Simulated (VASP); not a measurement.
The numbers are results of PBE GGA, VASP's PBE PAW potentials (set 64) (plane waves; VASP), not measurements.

A VASP calculation is set up with these files.

**KPOINTS**
```
Automatic mesh
0
Gamma
13 13 4
0 0 0
```

File POSCAR:
```
C
1.0
  1.2339477470  -2.1372596942   0.0000000000
  1.2339477470   2.1372596942   0.0000000000
  0.0000000000   0.0000000000   7.9189248093
C
4
direct
  0.0000000000   0.0000000000   0.2500000000
  0.0000000000   0.0000000000   0.7500000000
  0.3333330000   0.6666670000   0.2500000000
  0.6666670000   0.3333330000   0.7500000000
```

INCAR:
```
# general
SYSTEM  =  C
PREC    =  Accurate
ENCUT   =  520   # plane-wave cut-off (eV)
LREAL   =  .FALSE.   # projection in real space or not
LASPH   =  .TRUE.   # aspherical one-centre terms

# electronic loop
EDIFF   =  1E-6   # SCF stop (eV)
NELM    =  100   # most electronic steps
ALGO    =  Normal   # blocked Davidson

# smearing
ISMEAR  =  1   # Methfessel-Paxton
SIGMA   =  0.1   # width (eV)

# functional
GGA     =  PE

# ions
IBRION  =  2   # conjugate gradients
NSW     =  60
ISIF    =  3
EDIFFG  =  -0.02   # ionic stop

# output
LWAVE   =  .FALSE.
LCHARG  =  .FALSE.
```

POTCAR, in this order: C (PBE.64 set). Program: vasp_std.

What VASP printed:

File OUTCAR:
```
 ion  position               nearest neighbor table
   1  0.000  0.000  0.250-   3 1.42   3 1.42   3 1.42
   2  0.000  0.000  0.750-   4 1.42   4 1.42   4 1.42
   3  0.333  0.667  0.250-   1 1.42   1 1.42   1 1.42
   4  0.667  0.333  0.750-   2 1.42   2 1.42   2 1.42
  LATTYP: Found a hexagonal cell.
 ALAT       =     2.4678950632
 C/A-ratio  =     3.2087769563
 Subroutine PRICEL returns:
 Original cell was already a primitive cell.
 Subroutine GETGRP returns: Found 24 space group operations
The static configuration has the point symmetry D_3d.
 The point group associated with its full space group is D_6h.
The dynamic configuration has the point symmetry D_3d.
 Subroutine INISYM returns: Found 24 space group operations
 Subroutine IBZKPT returns following result:
 Found     63 irreducible k-points:

 Following reciprocal coordinates:
            Coordinates               Weight
  0.000000  0.000000  0.000000      1.000000
  0.076923 -0.000000  0.000000      6.000000
  0.153846 -0.000000  0.000000      6.000000
  0.230769 -0.000000  0.000000      6.000000
  0.307692 -0.000000  0.000000      6.000000
  0.384615 -0.000000  0.000000      6.000000
  0.461538 -0.000000  0.000000      6.000000
  0.076923  0.076923  0.000000      6.000000
  0.153846  0.076923  0.000000     12.000000
  0.230769  0.076923  0.000000     12.000000
  0.307692  0.076923  0.000000     12.000000
  0.384615  0.076923  0.000000     12.000000
  0.461538  0.076923  0.000000      6.000000
  0.153846  0.153846  0.000000      6.000000
  0.230769  0.153846  0.000000     12.000000
  0.307692  0.153846  0.000000     12.000000
  0.384615  0.153846  0.000000     12.000000
  0.230769  0.230769  0.000000      6.000000
  0.307692  0.230769  0.000000     12.000000
  0.384615  0.230769  0.000000      6.000000
  0.307692  0.307692  0.000000      6.000000
  0.000000  0.000000  0.250000      2.000000
  0.076923 -0.000000  0.250000     12.000000
  0.153846 -0.000000  0.250000     12.000000
  0.230769 -0.000000  0.250000     12.000000
  0.307692 -0.000000  0.250000     12.000000
  0.384615 -0.000000  0.250000     12.000000
  0.461538 -0.000000  0.250000     12.000000
  0.076923  0.076923  0.250000     12.000000
  0.153846  0.076923  0.250000     24.000000
  0.230769  0.076923  0.250000     24.000000
  0.307692  0.076923  0.250000     24.000000
  0.384615  0.076923  0.250000     24.000000
  0.461538  0.076923  0.250000     12.000000
  0.153846  0.153846  0.250000     12.000000
  0.230769  0.153846  0.250000     24.000000
  0.307692  0.153846  0.250000     24.000000
  0.384615  0.153846  0.250000     24.000000
  0.230769  0.230769  0.250000     12.000000
  0.307692  0.230769  0.250000     24.000000
   k-points           NKPTS =     63   k-points in BZ     NKDIM =     63   number of bands    NBANDS=     12
   number of dos      NEDOS =    301   number of ions     NIONS =      4
   total plane-waves  NPLWV =  19440
   dimension x,y,z NGX =    18 NGY =   18 NGZ =   60
   dimension x,y,z NGXF=    36 NGYF=   36 NGZF=  120
   ions per type =               4
   PREC   = accura    normal or accurate (medium, high low for compatibility)
   ISTART =      0    job   : 0-new  1-cont  2-samecut
   ICHARG =      2    charge: 1-file 2-atom 10-const
   ISPIN  =      1    spin polarized calculation?
   LNONCOLLINEAR =      F non collinear calculations
   LSORBIT =      F    spin-orbit coupling
   INIWAV =      1    electr: 0-lowe 1-rand  2-diag
   ENCUT  =  520.0 eV  38.22 Ry    6.18 a.u.   4.59  4.59 14.72*2*pi/ulx,y,z
   NELM   =    100;   NELMIN=  2; NELMDL= -5     # of ELM steps
...
```

**OSZICAR**
```
       N       E                     dE             d eps       ncg     rms          rms(c)
DAV:   1     0.574090319836E+02    0.57409E+02   -0.81376E+03  1520   0.121E+03
DAV:   2    -0.344884540307E+02   -0.91897E+02   -0.83511E+02  2192   0.235E+02
DAV:   3    -0.392829072222E+02   -0.47945E+01   -0.47539E+01  1884   0.545E+01
DAV:   4    -0.393543349571E+02   -0.71428E-01   -0.71222E-01  1884   0.770E+00
DAV:   5    -0.393561754474E+02   -0.18405E-02   -0.18398E-02  1880   0.121E+00    0.890E+00
DAV:   6    -0.375157599483E+02    0.18404E+01   -0.17745E+00  1784   0.921E+00    0.521E+00
DAV:   7    -0.368946271338E+02    0.62113E+00   -0.21268E+00  1768   0.101E+01    0.140E+00
DAV:   8    -0.369066169871E+02   -0.11990E-01   -0.72177E-02  1680   0.185E+00    0.126E-01
DAV:   9    -0.369065656239E+02    0.51363E-04   -0.14971E-03  1880   0.314E-01    0.752E-02
DAV:  10    -0.369069495167E+02   -0.38389E-03   -0.54414E-04  1784   0.191E-01    0.357E-02
DAV:  11    -0.369069491623E+02    0.35432E-06   -0.79881E-06  2088   0.230E-02
   1 F= -.36906949E+02 E0= -.36907015E+02  d E =-.369069E+02
       N       E                     dE             d eps       ncg     rms          rms(c)
DAV:   1    -0.369072119896E+02   -0.26247E-03   -0.67731E-03  1608   0.684E-01    0.519E-02
DAV:   2    -0.369070839724E+02    0.12802E-03   -0.15694E-04  1772   0.971E-02    0.293E-02
DAV:   3    -0.369070247030E+02    0.59269E-04   -0.18757E-04  1812   0.935E-02    0.895E-03
DAV:   4    -0.369070250179E+02   -0.31490E-06   -0.39498E-06  1680   0.164E-02
   2 F= -.36907025E+02 E0= -.36907091E+02  d E =-.758556E-04
```

**OUTCAR**
```
------------------------ aborting loop because EDIFF is reached ----------------------------------------
  FORCE on cell =-STRESS in cart. coord.  units (eV):
  Direction    XX          YY          ZZ          XY          YZ          ZX
  --------------------------------------------------------------------------------------
  Total        0.0380732      0.0380732      0.0586306      0.0000000     -0.0000000      0.0000000
  in kB        1.4595681      1.4595675      2.2476532      0.0000000     -0.0000000      0.0000000
  external PRESSURE =       1.7222629 kB  Pullay stress =       0.0000000 kB
  volume of cell :       41.79
      direct lattice vectors                 reciprocal lattice vectors
     1.233670486 -2.136779464  0.000000000     0.405294611 -0.233997007 -0.000000000
     1.233670486  2.136779464  0.000000000     0.405294611  0.233997007  0.000000000
     0.000000000 -0.000000000  7.927140181    -0.000000000  0.000000000  0.126148898
 POSITION                                       TOTAL-FORCE (eV/Angst)
 -----------------------------------------------------------------------------------
      1.23367     -2.13678      1.98179        -0.000000      0.000000     -0.000000
      1.23367      2.13678      5.94536        -0.000000     -0.000000      0.000000
      1.23367      0.71226      1.98179         0.000000     -0.000000     -0.000000
      1.23367     -0.71226      5.94536         0.000000      0.000000      0.000000
 -----------------------------------------------------------------------------------
    total drift:                                0.000000     -0.000000      0.000000
  FREE ENERGIE OF THE ION-ELECTRON SYSTEM (eV)
  ---------------------------------------------------
  free  energy   TOTEN  =       -36.9070250179 eV

  energy  without entropy=      -36.9072217123  energy(sigma->0) =      -36.90709058

 reached required accuracy - stopping structural energy minimisation
```
(Selected blocks of OUTCAR.)

**CONTCAR**
```
C
   1.00000000000000
     1.2336704857589005   -2.1367794639787951    0.0000000000000000
     1.2336704857589005    2.1367794639787951    0.0000000000000000
     0.0000000000000000   -0.0000000000000000    7.9271401807297543
  C
     4
Direct
     1.0000000000000000    0.0000000000000000    0.2500000000000000
     0.0000000000000000    1.0000000000000000    0.7500000000000000
     0.3333330000000032    0.6666669999999968    0.2500000000000000
     0.6666669999999968    0.3333330000000032    0.7500000000000000
```

### OUTCAR
```
 val. band max:        2.7143724502   @ k =   0.3077   0.3077   0.0000

 cond. band min:       3.9727883253   @ k =   0.3077   0.3077   0.0000


 Fermi energy:         2.7762982094

 k-point     1 :       0.0000    0.0000    0.0000
  band No.  band energies     occupation
      1     -16.2231      2.00000
      2     -16.1507      2.00000
      3      -4.6586      2.00000
      4      -3.8863      2.00000
      5       0.2756      2.00000
      6       0.2756      2.00000
      7       0.2783      2.00000
      8       0.2784      2.00000
      9       6.6405      0.00000
     10      10.6793      0.00000
     11      11.6122      0.00000
     12      11.6148      0.00000

 k-point     2 :       0.0769   -0.0000    0.0000
  band No.  band energies     occupation
      1     -16.0831      2.00000
      2     -16.0114      2.00000
      3      -4.4895      2.00000
      4      -3.7225      2.00000
      5      -0.2842      2.00000
      6      -0.2789      2.00000
      7      -0.0159      2.00000
      8      -0.0116      2.00000
      9       6.8201      0.00000
     10      10.8401      0.00000
     11      11.6631      0.00000
     12      11.6895      0.00000

 k-point     3 :       0.1538   -0.0000    0.0000
  band No.  band energies     occupation
      1     -15.6644      2.00000
      2     -15.5948      2.00000
      3      -3.9859      2.00000
      4      -3.2354      2.00000
      5      -1.7227      2.00000
      6      -1.7118      2.00000
      7      -0.7195      2.00000
      8      -0.7130      2.00000
      9       7.3595      0.00000
     10      11.3076      0.00000
     11      11.6207      0.00000
     12      11.6795      0.00000

 k-point     4 :       0.2308   -0.0000    0.0000
  band No.  band energies     occupation
      1     -14.9710      2.00000
      2     -14.9049      2.00000
      3      -3.6136      2.00000
      4      -3.5958      2.00000
      5      -3.1598      2.00000
      6      -2.4393      2.00000
...
```

Without a dispersion term in the relaxation, distances and binding between the weakly bound layers, chains or molecules are unreliable, and so is what depends on them.

The compound is C in the graphite structure. Graphite is a semimetal: the gap between the printed band edges is an artefact of the 13 × 13 × 4 mesh, which misses the K point (1/3, 1/3, 0), where the bands meet. This run relaxes it. Symmetry was kept, so distortions that lower it aren't found. The start is the result of an earlier pass.
